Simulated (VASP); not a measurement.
Calculation: PBE GGA, VASP's PBE PAW potentials (set 64) (plane waves; VASP 6.6.1).

A VASP calculation is set up with these files.

File POSCAR:
```
TiC
1
   -0.0162533075     2.1671076671     2.1671076671
    2.1508543596     0.0000000000     2.1508543596
    2.1671076671     2.1671076671    -0.0162533075
Ti C
1 1
Direct
  0.0000000000   0.0000000000   0.0000000000
  0.5000000000   0.5000000000   0.5000000000
```

**KPOINTS**
```
Automatic mesh
0
Gamma
14 14 14
0 0 0
```

INCAR:
```
SYSTEM = TiC
PREC = Accurate; ENCUT = 600; LREAL = F
LASPH = T
EDIFF = 1E-7; NELM = 100; ALGO = Normal
LMAXMIX = 4
ISMEAR = 1; SIGMA = 0.1
GGA = PE
IBRION = 2; NSW = 30; ISIF = 2
EDIFFG = -0.01
LWAVE = F; LCHARG = F
```

POTCAR, in this order: Ti_sv C (PBE.64 set). Program: vasp_std.

What VASP printed:

OSZICAR:
```
       N       E                     dE             d eps       ncg     rms          rms(c)
DAV:   1     0.126247372606E+03    0.12625E+03   -0.92788E+03 10280   0.176E+03
DAV:   2    -0.134123137216E+02   -0.13966E+03   -0.13331E+03 10556   0.402E+02
DAV:   3    -0.237807148789E+02   -0.10368E+02   -0.99090E+01 13568   0.102E+02
DAV:   4    -0.243075497701E+02   -0.52683E+00   -0.52596E+00 13456   0.216E+01
DAV:   5    -0.243245508579E+02   -0.17001E-01   -0.16996E-01 13884   0.352E+00    0.187E+01
DAV:   6    -0.193791495635E+02    0.49454E+01   -0.32106E+01 12204   0.705E+01    0.719E+00
DAV:   7    -0.187479438978E+02    0.63121E+00   -0.48085E+00 12552   0.283E+01    0.491E+00
DAV:   8    -0.187120468469E+02    0.35897E-01   -0.13920E-01 11024   0.503E+00    0.303E+00
DAV:   9    -0.187122438872E+02   -0.19704E-03   -0.15932E-01 11244   0.507E+00    0.832E-01
DAV:  10    -0.187088456227E+02    0.33983E-02   -0.16871E-02 14724   0.189E+00    0.583E-01
DAV:  11    -0.187073059320E+02    0.15397E-02   -0.73218E-03 10988   0.133E+00    0.116E-01
DAV:  12    -0.187072974632E+02    0.84688E-05   -0.45864E-04 11480   0.324E-01    0.371E-02
DAV:  13    -0.187072820375E+02    0.15426E-04   -0.24737E-05 15252   0.676E-02    0.123E-02
DAV:  14    -0.187072797986E+02    0.22389E-05   -0.16654E-06 11272   0.113E-02    0.242E-03
DAV:  15    -0.187072797558E+02    0.42798E-07   -0.30278E-07 11992   0.723E-03
   1 F= -.18707280E+02 E0= -.18707300E+02  d E =-.187073E+02
```

File OUTCAR:
```
------------------------ aborting loop because EDIFF is reached ----------------------------------------
  FORCE on cell =-STRESS in cart. coord.  units (eV):
  Direction    XX          YY          ZZ          XY          YZ          ZX
  --------------------------------------------------------------------------------------
  Total       -0.0113477     -0.0156713     -0.0113477      0.0000000      0.0000000      0.3218310
  in kB       -0.8932482     -1.2335852     -0.8932482      0.0000000      0.0000000     25.3332801
  external PRESSURE =      -1.0066939 kB  Pullay stress =       0.0000000 kB
  volume of cell :       20.35
      direct lattice vectors                 reciprocal lattice vectors
    -0.016253308  2.167107667  2.167107667    -0.229004734  0.230722270  0.229004734
     2.150854360  0.000000000  2.150854360     0.232465763 -0.230722270  0.232465763
     2.167107667  2.167107667 -0.016253308     0.229004734  0.230722270 -0.229004734
 POSITION                                       TOTAL-FORCE (eV/Angst)
 -----------------------------------------------------------------------------------
      0.00000      0.00000      0.00000        -0.000000      0.000000     -0.000000
      2.15085      2.16711      2.15085         0.000000      0.000000      0.000000
 -----------------------------------------------------------------------------------
    total drift:                                0.000000     -0.000000     -0.000000
  FREE ENERGIE OF THE ION-ELECTRON SYSTEM (eV)
  ---------------------------------------------------
  free  energy   TOTEN  =       -18.7072797558 eV

  energy  without entropy=      -18.7073411714  energy(sigma->0) =      -18.70730023

 reached required accuracy - stopping structural energy minimisation
```
(Selected blocks of OUTCAR.)

The compound is TiC in the rock salt structure. This cell was strained or had an atom moved on purpose.
